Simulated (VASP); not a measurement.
# Ti7Si6N7 in VASP: further runs, part 2 of 2

VASP 6.6.1. Earlier steps stand in the parts before.

**3. Single point, PBE**

File INCAR:

```
SYSTEM = Ti7Si6N7
  PREC = Accurate
  ENCUT = 520
  EDIFF = 1E-7
  ISMEAR = -1
  SIGMA = 0.2482
  LREAL = Auto
  LASPH = .True.
  NELM = 100
  ALGO = Normal
  ISIF = 2
  LWAVE = .False.
  LCHARG = .True.
  GGA = PE
  LELF = .True.
  LVHAR = .True.
  ISYM = 0
  NBANDS = 88
```

File KPOINTS:

```
Automatic mesh
0
Gamma
  1 1 1
  0.25 0.25 0.25
```

File POSCAR:

```
Ti7Si6N7
1.0
    6.5042800000      0.4199040000     -0.0552040000
    0.4199040000      6.2358210000     -0.0244010000
   -0.0552040000     -0.0244010000      6.4190480000
Si Ti N
6 7 7
Direct
    0.6824045041     -0.0541418987     -0.1022830267
    0.8293746475      0.6107459878      0.6785127033
    0.4781839437      0.8404042703      0.2278163944
   -0.1090564446      0.7232533953      0.1086215205
    0.3651130332      0.1622798287      0.0844386099
    0.9823636811      0.1646258707      0.6842711630
    0.5698122944      0.3373548571      0.8134078003
    0.8168088140      0.9882388419      0.3789521639
    0.7003762234      0.4538089455      0.2881902365
    0.1137110695      0.4549031075      0.9712750857
    0.1791303966      0.6699844064      0.3429531924
    0.3558729820      0.7676708542      0.7395402790
    0.1063950872      0.1995257484      0.3456651301
    0.3734899621      0.4344237825      0.2008473086
   -0.0322422341      0.5085863669      0.4255114023
    0.0812296257      0.9363223302      0.5758409037
    0.5941128918      0.6554499385      0.5615290682
    0.7741264070      0.2309542565      0.0509478024
    0.3115143465      0.4880763835      0.7740699851
    0.7068767517      0.1030169913      0.6720992181
```

Potentials or basis: VASP PAW PBE potentials, release 64 (Si, Ti_sv, N).

The run is started by

```
$ cat potpaw_PBE.64/Si/POTCAR potpaw_PBE.64/Ti_sv/POTCAR potpaw_PBE.64/N/POTCAR > POTCAR
$ mpirun -np 1 vasp_std > vasp.out
```

OUTCAR:

```text
SYSTEM = Ti7Si6N7
   PREC = Accurate
   ENCUT = 520
   EDIFF = 1E-7
   ISMEAR = -1
   LREAL = Auto
   LASPH = .True.
   NELM = 100
   ISIF = 2
   GGA = PE
   ISYM = 0

 ion  position               nearest neighbor table
   1  0.682  0.946  0.898-  20 1.78  18 2.17   4 2.26   7 2.52   2 2.60   5 2.62   3 2.65  12 2.71
                             6 2.90
   2  0.829  0.611  0.679-  17 1.69  15 1.93   1 2.60  10 2.71   7 2.71   6 2.84   9 2.84   4 2.88

   3  0.478  0.840  0.228-   5 2.25  11 2.47   1 2.65   8 2.67   9 2.68   4 2.81
   4  0.891  0.723  0.109-  10 2.25   1 2.26  11 2.38   8 2.40  15 2.45   9 2.52   3 2.81   2 2.88

   5  0.365  0.162  0.084-  14 1.86   3 2.25  13 2.39  10 2.40   7 2.55   1 2.62
   6  0.982  0.165  0.684-  16 1.64  20 1.89  13 2.35   8 2.53  10 2.78   2 2.84   7 2.90   1 2.90

   7  0.570  0.337  0.813-  19 1.83  20 1.85  18 2.06   1 2.52   5 2.55   2 2.71   6 2.90  12 2.90

   8  0.817  0.988  0.379-  16 2.11  20 2.11   4 2.40  13 2.45   6 2.53   3 2.67  11 2.89
   9  0.700  0.454  0.288-  15 2.01  18 2.07  14 2.21  17 2.22   4 2.52   3 2.68   2 2.84
  10  0.114  0.455  0.971-  19 1.85  14 2.22   4 2.25   5 2.40   2 2.71   6 2.78  11 2.78  13 2.90

  11  0.179  0.670  0.343-  15 1.90  14 2.03  16 2.26   4 2.38   3 2.47  10 2.78  12 2.87   8 2.89

  12  0.356  0.768  0.740-  19 1.82  17 1.99  16 2.21   1 2.71  11 2.87   7 2.90
  13  0.106  0.200  0.346-  15 2.09  16 2.24   6 2.35   5 2.39   8 2.45  10 2.90
  14  0.373  0.434  0.201-   5 1.86  11 2.03   9 2.21  10 2.22
  15  0.968  0.509  0.426-  11 1.90   2 1.93   9 2.01  13 2.09   4 2.45
  16  0.081  0.936  0.576-   6 1.64   8 2.11  12 2.21  13 2.24  11 2.26
  17  0.594  0.655  0.562-   2 1.69  12 1.99   9 2.22
  18  0.774  0.231  0.051-   7 2.06   9 2.07   1 2.17
  19  0.312  0.488  0.774-  12 1.82   7 1.83  10 1.85
  20  0.707  0.103  0.672-   1 1.78   7 1.85   6 1.89   8 2.11

IMPORTANT INFORMATION: All symmetrisations will be switched off!
NOSYMM: (Re-)initialisation of all symmetry stuff for point group C_1.

----------------------------------------------------------------------------------------

                                     Primitive cell

  volume of cell :     259.2000
[... 128 lines left out ...]
   AEXX    =    0.0000 exact exchange contribution
   IVDW    =     0    specifies the selected vdW correction
   LEPSILON=     F    determine dielectric tensor
   LRPA    =     F    only Hartree local field effects (RPA)
 non-spin polarized calculation
  energy-cutoff  :      520.00
  volume of cell :      259.20
 maximum number of plane-waves:      6986
 NGX is ok and might be reduce to    48
   NGX = 25   NGY = 23   NGZ = 23

 number of electron     142.9999998 magnetization

 Free energy of the ion-electron system (eV)
  ---------------------------------------------------
  ext. energy  EPLUGINS =         0.00000000
  ---------------------------------------------------
  free energy    TOTEN  =      -149.82876210 eV

  energy without entropy =     -147.70626314  energy(sigma->0) =     -148.76751262

 E-fermi :   8.4259     XC(G=0): -11.2101

 val. band max:        8.2903241935   @ k =   0.2500   0.2500   0.2500
 cond. band min:       8.4758513538   @ k =   0.2500   0.2500   0.2500
 fundamental gap:      0.1855271603
 Fermi energy:         8.4258527298

 k-point     1 :       0.2500    0.2500    0.2500
  band No.  band energies     occupation
      1     -49.0339      2.00000
      2     -48.8444      2.00000
      3     -48.8299      2.00000
      4     -48.7323      2.00000
      5     -48.4591      2.00000
      6     -48.3355      2.00000
[... 75 lines left out ...]
     82       9.8232      0.00715
     83       9.8905      0.00546
 [bands above 83 left out]

------------------------ aborting loop because EDIFF is reached ----------------------------------------

  FORCE on cell =-STRESS in cart. coord.  units (eV):
  Direction    XX          YY          ZZ          XY          YZ          ZX
  --------------------------------------------------------------------------------------
  -------------------------------------------------------------------------------------
  Total       16.1948662     28.8731342     14.8231214     -2.7616312     -6.3130072     -9.0416416
  in kB      100.1043517    178.4717663     91.6252682    -17.0703050    -39.0222115    -55.8885549
  external PRESSURE =     123.4004620 kB  Pullay stress =       0.0000000 kB

 VOLUME and BASIS-vectors are now :
 -----------------------------------------------------------------------------
  energy-cutoff  :      520.00
  volume of cell :      259.20
      direct lattice vectors                 reciprocal lattice vectors
     6.504280000  0.419904000 -0.055204000     0.154426850 -0.010393661  0.001288566
     0.419904000  6.235821000 -0.024401000    -0.010393661  0.161065736  0.000522880
    -0.055204000 -0.024401000  6.419048000     0.001288566  0.000522880  0.155799410

 POSITION                                       TOTAL-FORCE (eV/Angst)
 -----------------------------------------------------------------------------------
      4.78616      6.16284      5.70174        -0.517180      1.470729      1.426876
      5.61348      4.14020      4.29472         2.136919     -0.895481     -0.153663
      3.45055      5.43584      1.41546         0.663061      0.354383     -0.375603
      6.09265      4.88154      0.63041        -1.054647      1.384835     -0.671848
      2.43828      1.16320      0.51790         1.347353     -0.395092     -0.209497
      6.42092      1.42238      4.33412        -1.545176      2.305557      3.530812
[... 12 lines left out ...]
      2.18839      3.15548      4.93969        -1.772559      1.410207     -1.446335
      4.60388      0.92282      4.27270         0.980474     -1.068090     -2.353874
 -----------------------------------------------------------------------------------
    total drift:                               -0.004486      0.008697      0.004022

  FREE ENERGIE OF THE ION-ELECTRON SYSTEM (eV)
  ---------------------------------------------------
  free  energy   TOTEN  =      -149.8287621017 eV

  energy  without entropy=     -147.7062631393  energy(sigma->0) =     -148.76751262
```

OSZICAR:

```text
N       E                     dE             d eps       ncg     rms          rms(c)
DAV:   1     0.198722109406E+04    0.19872E+04   -0.66921E+04   184   0.181E+03
DAV:   2     0.197993161753E+03   -0.17892E+04   -0.17273E+04   176   0.565E+02
DAV:   3    -0.146344146237E+03   -0.34434E+03   -0.33147E+03   248   0.212E+02
[... 20 lines left out ...]
DAV:  24    -0.149828761576E+03   -0.19361E-06   -0.22811E-06   136   0.248E-03    0.545E-04
DAV:  25    -0.149828761763E+03   -0.18633E-06   -0.16891E-06   112   0.156E-03    0.346E-04
DAV:  26    -0.149828761896E+03   -0.13370E-06   -0.13998E-06   112   0.905E-04    0.232E-04
DAV:  27    -0.149828762007E+03   -0.11055E-06   -0.11313E-06   112   0.545E-04    0.139E-04
DAV:  28    -0.149828762102E+03   -0.94889E-07   -0.93393E-07   112   0.386E-04
   1 F= -.14982876E+03 E0= -.14876751E+03  d E =-.212250E+01
```

stdout:

```text
POSCAR found type information on POSCAR SiTiN
 POSCAR found :  3 types and      20 ions
 scaLAPACK will be used
 LDA part: xc-table for (Slater+PW92), standard interpolation
 POSCAR, INCAR and KPOINTS ok, starting setup
 FFT: planning ... GRIDC
 FFT: planning ... GRID_SOFT
 FFT: planning ... GRID
 WAVECAR not read
 entering main loop
```

Run time: 59 s. Hardware: 1 thread of AMD EPYC 9R45 (Zen 5), shared host; peak memory 0.29 GiB.

What came out:

```
Free energy   : -149.8288 eV
Pressure      : 12.3 GPa
Largest force : 4.491 eV/Å
```

Forces on the atoms (eV/Å):
```
Si  -0.517  1.471  1.427
Si   2.137 -0.895 -0.154
Si   0.663  0.354 -0.376
Si  -1.055  1.385 -0.672
Si   1.347 -0.395 -0.209
Si  -1.545  2.306  3.531
Ti   1.953  1.742  1.549
Ti  -2.637  0.843 -0.081
Ti  -1.391 -0.288 -0.907
Ti  -0.363 -3.138 -2.069
Ti   1.527  0.036  0.711
Ti  -0.073  1.327 -0.333
Ti   1.018  0.408 -0.567
N   -0.973 -0.942  0.782
N   -0.941 -0.975  1.087
N    2.530 -3.072 -1.779
N   -1.108 -0.247 -0.155
N    0.219 -0.261  2.017
N   -1.773  1.410 -1.446
N    0.980 -1.068 -2.354
```

Levels at points of the mesh, in eV from the Fermi level:
| k point | band 68 | band 69 | band 70 | band 71 | band 72 | band 73 | band 74 | band 75 |
| --- | --- | --- | --- | --- | --- | --- | --- | --- |
| (0.25, 0.25, 0.25) | -0.88 | -0.61 | -0.48 | -0.14 | 0.05 | 0.27 | 0.40 | 0.54 |

Caveat: the k points lie up to 1.01 Å⁻¹ apart.
